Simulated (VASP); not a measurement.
Method: LDA (Ceperley-Alder, Perdew-Zunger), VASP's LDA PAW potentials (set 64) (plane waves; VASP).

Input for VASP

File POSCAR:
```
CdI2
1
    4.2422980000     0.0000000000     0.0000000000
   -2.1211490000     3.6739390000     0.0000000000
    0.0000000000     0.0000000000    57.6523040000
Cd I
8 16
Direct
  0.0000000000   0.0000000000   0.5000000000
  0.0000000000   0.0000000000   0.7500000000
  0.0000000000   0.0000000000   0.2500000000
  0.3333330000   0.6666670000   0.3750000000
  0.6666670000   0.3333330000   0.6250000000
  0.0000000000   0.0000000000   0.0000000000
  0.3333330000   0.6666670000   0.1250000000
  0.6666670000   0.3333330000   0.8750000000
  0.0000000000   0.0000000000   0.5954000000
  0.0000000000   0.0000000000   0.4046000000
  0.6666670000   0.3333330000   0.9705000000
  0.3333330000   0.6666670000   0.0295000000
  0.6666670000   0.3333330000   0.3454000000
  0.3333330000   0.6666670000   0.6546000000
  0.0000000000   0.0000000000   0.1546000000
  0.0000000000   0.0000000000   0.8454000000
  0.3333330000   0.6666670000   0.7795000000
  0.6666670000   0.3333330000   0.2205000000
  0.3333330000   0.6666670000   0.5295000000
  0.6666670000   0.3333330000   0.4705000000
  0.3333330000   0.6666670000   0.9046000000
  0.6666670000   0.3333330000   0.0954000000
  0.6666670000   0.3333330000   0.7205000000
  0.3333330000   0.6666670000   0.2795000000
```

KPOINTS:
```
Regular mesh
0
gamma
 3 3 1
```

INCAR:
```
ALGO=Normal
EDIFF=1E-6
ENCUT=300
ISIF=2
ISMEAR=0
LASPH=.True.
LCHARG=.False.
LMAXMIX=4
LREAL=Auto
LWAVE=.False.
NELM=100
PREC=Accurate
SIGMA=0.01
SYSTEM=CdI2
```

POTCAR, in this order: Cd I (LDA.64 set). Program: vasp_std.

The run wrote:

**OSZICAR**
```
       N       E                     dE             d eps       ncg     rms          rms(c)
DAV:   1     0.109911436107E+04    0.10991E+04   -0.65606E+04   752   0.922E+02
DAV:   2     0.253125284989E+02   -0.10738E+04   -0.10426E+04   920   0.249E+02
DAV:   3    -0.566296069504E+02   -0.81942E+02   -0.81350E+02   840   0.687E+01
DAV:   4    -0.585772462531E+02   -0.19476E+01   -0.19449E+01   848   0.106E+01
DAV:   5    -0.586060562971E+02   -0.28810E-01   -0.28799E-01   824   0.144E+00    0.194E+01
DAV:   6    -0.560528143438E+02    0.25532E+01   -0.50508E+00   792   0.956E+00    0.165E+01
DAV:   7    -0.558840193270E+02    0.16880E+00   -0.35886E+00   784   0.479E+00    0.220E+00
DAV:   8    -0.557493018770E+02    0.13472E+00   -0.74946E-01   752   0.341E+00    0.267E+00
DAV:   9    -0.557468148723E+02    0.24870E-02   -0.54813E-02   800   0.675E-01    0.778E-01
DAV:  10    -0.557444260124E+02    0.23889E-02   -0.96576E-03   772   0.276E-01    0.167E-01
DAV:  11    -0.557445255145E+02   -0.99502E-04   -0.11489E-03   832   0.822E-02    0.122E-01
DAV:  12    -0.557445195243E+02    0.59901E-05   -0.48599E-05   820   0.201E-02    0.845E-02
DAV:  13    -0.557445213185E+02   -0.17942E-05   -0.88420E-06   664   0.810E-03    0.275E-02
DAV:  14    -0.557445214716E+02   -0.15308E-06   -0.88647E-07   448   0.301E-03
   1 F= -.55744521E+02 E0= -.55744521E+02  d E =-.473819E-13
```

OUTCAR:
```
------------------------ aborting loop because EDIFF is reached ----------------------------------------
  FORCE on cell =-STRESS in cart. coord.  units (eV):
  Direction    XX          YY          ZZ          XY          YZ          ZX
  --------------------------------------------------------------------------------------
  Total       -3.6427844     -3.6427867     -9.3644784      0.0000000      0.0000000      0.0000000
  in kB       -6.4952260     -6.4952301    -16.6972286      0.0000000      0.0000000      0.0000000
  external PRESSURE =      -9.8958949 kB  Pullay stress =       0.0000000 kB
  volume of cell :      898.57
      direct lattice vectors                 reciprocal lattice vectors
     4.242298000  0.000000000  0.000000000     0.235721300  0.136093713  0.000000000
    -2.121149000  3.673939000  0.000000000     0.000000000  0.272187426  0.000000000
     0.000000000  0.000000000 57.652304000     0.000000000  0.000000000  0.017345361
  FREE ENERGIE OF THE ION-ELECTRON SYSTEM (eV)
  ---------------------------------------------------
  free  energy   TOTEN  =       -55.7445214716 eV

  energy  without entropy=      -55.7445214716  energy(sigma->0) =      -55.74452147
```
(Selected blocks of OUTCAR.)

OUTCAR:
```
 val. band max:        1.4640604041   @ k =   0.0000   0.0000   0.0000

 cond. band min:       3.7396816124   @ k =   0.0000   0.0000   0.0000


 Fermi energy:         1.5130483247

 k-point     1 :       0.0000    0.0000    0.0000
  band No.  band energies     occupation
      1     -10.6643      2.00000
      2     -10.6484      2.00000
      3     -10.6448      2.00000
      4     -10.6222      2.00000
      5     -10.6131      2.00000
      6     -10.5866      2.00000
      7     -10.5826      2.00000
      8     -10.5641      2.00000
      9     -10.1418      2.00000
     10     -10.1187      2.00000
     11     -10.1161      2.00000
     12     -10.0754      2.00000
     13     -10.0730      2.00000
     14     -10.0376      2.00000
     15     -10.0339      2.00000
     16     -10.0152      2.00000
     17      -6.1686      2.00000
     18      -6.1686      2.00000
     19      -6.1562      2.00000
     20      -6.1562      2.00000
     21      -6.1562      2.00000
     22      -6.1562      2.00000
     23      -6.1540      2.00000
     24      -6.1540      2.00000
     25      -6.1539      2.00000
     26      -6.1539      2.00000
     27      -6.1412      2.00000
     28      -6.1411      2.00000
     29      -6.1411      2.00000
     30      -6.1411      2.00000
     31      -6.1395      2.00000
     32      -6.1395      2.00000
     33      -6.0473      2.00000
     34      -6.0368      2.00000
     35      -6.0363      2.00000
     36      -6.0315      2.00000
     37      -6.0314      2.00000
     38      -6.0221      2.00000
     39      -6.0207      2.00000
     40      -6.0159      2.00000
     41      -5.9624      2.00000
     42      -5.9624      2.00000
     43      -5.9526      2.00000
     44      -5.9526      2.00000
     45      -5.9526      2.00000
     46      -5.9526      2.00000
     47      -5.9477      2.00000
     48      -5.9477      2.00000
     49      -5.9477      2.00000
     50      -5.9477      2.00000
     51      -5.9376      2.00000
...
```

At this cut-off the stress carries a Pulay error, which pulls relaxed volumes low. Unless said otherwise, spin-orbit coupling is left out, though it shifts the bands of the heavy elements here.

The structure comes from a computed database's CdI2 entry; how it stands against other phases isn't given here. The cell was not relaxed at this level. The k-mesh is coarse (spacing up to 0.57 per Å, 2π included), so the numbers may not be converged in it.
